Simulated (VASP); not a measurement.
Calculation: PBEsol GGA, VASP's PBE PAW potentials (set 64) (plane waves; VASP).

Input for VASP

File KPOINTS:
```
Automatic mesh
0
Gamma
4 4 5
0 0 0
```

**POSCAR**
```
WO3
1.0
  5.3347813462   0.0000000000   0.0000000000
  0.0000000000   5.3347813462   0.0000000000
  0.0000000000   0.0000000000   3.9196065311
W O
2 6
Cartesian
  2.6673906731   5.3347813462   3.6827244648
  5.3347813462   2.6673906731   0.2368820663
  2.6673906731   5.3347813462   1.9125476618
  0.0000000000   2.6673906731   2.0070588693
  1.3336953365   1.3336953365   3.9196065311
  1.3336953365   4.0010860096   3.9196065311
  4.0010860096   4.0010860096   3.9196065311
  4.0010860096   1.3336953365   3.9196065311
```

**INCAR**
```
# general
SYSTEM =WO3
PREC   =Accurate
ENCUT  =520   # plane-wave cut-off (eV)
LREAL  =F   # projection in real space or not
LASPH  =T   # aspherical one-centre terms

# electronic loop
EDIFF  =1E-6
NELM   =100   # most electronic steps
ALGO   =Normal
LMAXMIX=6

# smearing
ISMEAR =0
SIGMA  =0.05

# functional
GGA    =PS

# ions
IBRION =2
NSW    =60
ISIF   =3   # ions, shape and volume
EDIFFG =-0.02

# output
LWAVE  =F
LCHARG =F
```

POTCAR, in this order: W_sv O (PBE.64 set). Program: vasp_std.

Question: Predict the energy per atom (σ→0).

Answer: 
```
Item                           Result
---------------------  --------------
energy per atom (σ→0)  -9.511 eV/atom
```

**OSZICAR**
```
...
   3 F= -.76088253E+02 E0= -.76088253E+02  d E =-.450269E-04
       N       E                     dE             d eps       ncg     rms          rms(c)
DAV:   1    -0.760883103118E+02   -0.56613E-04   -0.38324E-03  1400   0.653E-01    0.501E-02
DAV:   2    -0.760883112079E+02   -0.89613E-06   -0.62727E-04  1380   0.164E-01    0.272E-02
DAV:   3    -0.760883011925E+02    0.10015E-04   -0.29173E-05  1500   0.344E-02    0.128E-02
DAV:   4    -0.760882969386E+02    0.42539E-05   -0.70003E-06  1434   0.201E-02    0.899E-03
DAV:   5    -0.760882966731E+02    0.26552E-06   -0.96330E-07   768   0.798E-03
   4 F= -.76088297E+02 E0= -.76088297E+02  d E =-.435903E-04
```

The structure comes from a computed database's WO3 entry (P4/nmm); how it stands against other phases isn't given here. This run relaxes it. Symmetry was kept, so distortions that lower it aren't found. The start is the result of an earlier pass.
